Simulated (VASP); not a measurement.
Method: PBEsol GGA, VASP's PBE PAW potentials (set 64) (plane waves; VASP 6.6.1).

VASP ran on this input.

### INCAR
```
! general
SYSTEM  = PbO
PREC    = Accurate
ENCUT   = 520   ! plane-wave cut-off (eV)
LREAL   = .False.   ! projection in real space or not
LASPH   = .True.

! electronic loop
EDIFF   = 1E-7   ! SCF stop (eV)
NELM    = 100   ! most electronic steps
ALGO    = Normal   ! blocked Davidson
LMAXMIX = 4   ! l cut-off of mixed one-centre charges

! smearing
ISMEAR  = -5   ! tetrahedra, Bloechl

! functional
GGA     = PS   ! PBEsol

! ions
ISIF    = 2   ! forces and stress, cell fixed

! output
LWAVE   = .False.
LCHARG  = .True.
LORBIT  = 11   ! lm-projected
NEDOS   = 601
```

**KPOINTS**
```
Automatic mesh
0
Gamma
9 9 9
0 0 0
```

File POSCAR:
```
PbO
1
    0.0000000000     2.7857997335     2.7857997335
    2.7857997335     0.0000000000     2.7857997335
    2.7857997335     2.7857997335     0.0000000000
Pb O
1 1
Direct
  0.0000000000   0.0000000000   0.0000000000
  0.2500000000   0.2500000000   0.2500000000
```

POTCAR, in this order: Pb_d O (PBE.64 set). Program: vasp_std.

The resulting files:

**OSZICAR**
```
       N       E                     dE             d eps       ncg     rms          rms(c)
DAV:   1     0.179220663791E+03    0.17922E+03   -0.10568E+04   980   0.160E+03
DAV:   2     0.279955354074E+01   -0.17642E+03   -0.17135E+03  1076   0.392E+02
DAV:   3    -0.128247291175E+02   -0.15624E+02   -0.15535E+02  1220   0.125E+02
DAV:   4    -0.131703160879E+02   -0.34559E+00   -0.34548E+00  1080   0.223E+01
DAV:   5    -0.131824640460E+02   -0.12148E-01   -0.12148E-01  1270   0.396E+00    0.838E+00
DAV:   6    -0.112547198464E+02    0.19277E+01   -0.15787E+01  1470   0.352E+01    0.502E+00
DAV:   7    -0.109889900748E+02    0.26573E+00   -0.22816E+00  1186   0.137E+01    0.157E+00
DAV:   8    -0.109989530685E+02   -0.99630E-02   -0.53301E-01  1018   0.750E+00    0.149E+00
DAV:   9    -0.109604296663E+02    0.38523E-01   -0.56442E-02  1024   0.278E+00    0.252E-01
DAV:  10    -0.109612352415E+02   -0.80558E-03   -0.77532E-03  1004   0.725E-01    0.185E-01
DAV:  11    -0.109608702012E+02    0.36504E-03   -0.13201E-03  1022   0.362E-01    0.361E-02
DAV:  12    -0.109608711909E+02   -0.98971E-06   -0.11993E-04  1148   0.804E-02    0.104E-02
DAV:  13    -0.109608700839E+02    0.11070E-05   -0.10495E-05  1044   0.407E-02    0.264E-03
DAV:  14    -0.109608702877E+02   -0.20387E-06   -0.16736E-06  1304   0.177E-02    0.194E-03
DAV:  15    -0.109608702453E+02    0.42428E-07   -0.28279E-07   582   0.532E-03
   1 F= -.10960870E+02 E0= -.10960870E+02  d E =0.000000E+00
```

File OUTCAR:
```
------------------------ aborting loop because EDIFF is reached ----------------------------------------
  FORCE on cell =-STRESS in cart. coord.  units (eV):
  Direction    XX          YY          ZZ          XY          YZ          ZX
  --------------------------------------------------------------------------------------
  Total        0.0047453      0.0047453      0.0047453     -0.0000000      0.0000000      0.0000000
  in kB        0.1758323      0.1758323      0.1758323     -0.0000000      0.0000000      0.0000000
  external PRESSURE =       0.1758323 kB  Pullay stress =       0.0000000 kB
  volume of cell :       43.24
      direct lattice vectors                 reciprocal lattice vectors
     0.000000000  2.785799734  2.785799734    -0.179481674  0.179481674  0.179481674
     2.785799734  0.000000000  2.785799734     0.179481674 -0.179481674  0.179481674
     2.785799734  2.785799734  0.000000000     0.179481674  0.179481674 -0.179481674
 POSITION                                       TOTAL-FORCE (eV/Angst)
 -----------------------------------------------------------------------------------
      0.00000      0.00000      0.00000         0.000000      0.000000      0.000000
      1.39290      1.39290      1.39290        -0.000000     -0.000000     -0.000000
 -----------------------------------------------------------------------------------
    total drift:                                0.000000      0.000000      0.000000
  FREE ENERGIE OF THE ION-ELECTRON SYSTEM (eV)
  ---------------------------------------------------
  free  energy   TOTEN  =       -10.9608702453 eV

  energy  without entropy=      -10.9608702453  energy(sigma->0) =      -10.96087025

 total charge

# of ion       s       p       d       tot
------------------------------------------
    1        1.459   0.531   9.853  11.842
    2        1.593   3.297   0.000   4.889
--------------------------------------------------
tot          3.051   3.828   9.853  16.732
```
(Selected blocks of OUTCAR.)

File OUTCAR:
```
 val. band max:        4.5929789677   @ k =  -0.3333   0.4444   0.2222

 cond. band min:       5.1632191731   @ k =   0.4444   0.4444   0.0000


 Fermi energy:         4.5939012371

 k-point     1 :       0.0000    0.0000    0.0000
  band No.  band energies     occupation
      1     -13.0424      2.00000
      2     -11.6612      2.00000
      3     -11.6612      2.00000
      4     -11.6612      2.00000
      5     -11.5497      2.00000
      6     -11.5497      2.00000
      7      -2.1919      2.00000
      8       2.3212      2.00000
      9       2.3212      2.00000
     10       2.3212      2.00000
     11       9.9452      0.00000
     12       9.9452      0.00000
     13       9.9452      0.00000
     14      12.7534      0.00000

 k-point     2 :       0.1111    0.0000    0.0000
  band No.  band energies     occupation
      1     -13.0554      2.00000
      2     -11.6530      2.00000
      3     -11.6530      2.00000
      4     -11.5854      2.00000
      5     -11.5497      2.00000
      6     -11.5497      2.00000
      7      -2.3034      2.00000
      8       2.2604      2.00000
      9       2.2604      2.00000
     10       2.3720      2.00000
     11       8.9830      0.00000
     12      10.0042      0.00000
     13      10.0042      0.00000
     14      13.7854      0.00000

 k-point     3 :       0.2222    0.0000    0.0000
  band No.  band energies     occupation
      1     -13.0905      2.00000
      2     -11.6372      2.00000
      3     -11.6372      2.00000
      4     -11.5444      2.00000
      5     -11.5444      2.00000
      6     -11.3803      2.00000
      7      -2.6056      2.00000
      8       2.1119      2.00000
      9       2.1119      2.00000
     10       2.4539      2.00000
     11       7.8136      0.00000
     12      10.1115      0.00000
     13      10.1115      0.00000
     14      13.9918      0.00000

 k-point     4 :       0.3333    0.0000    0.0000
  band No.  band energies     occupation
...
```

The band edges printed above are the extremes on the 9×9×9 mesh only. This mesh misses zone-boundary points such as X, so the gap read from them is too wide.

Unless said otherwise, spin-orbit coupling is left out, though it shifts the bands of the heavy elements here.

The structure was generated: PbO was put into the zinc blende type (F-43m), which need not be its known phase. It was relaxed first, which changed the volume by +47 %.
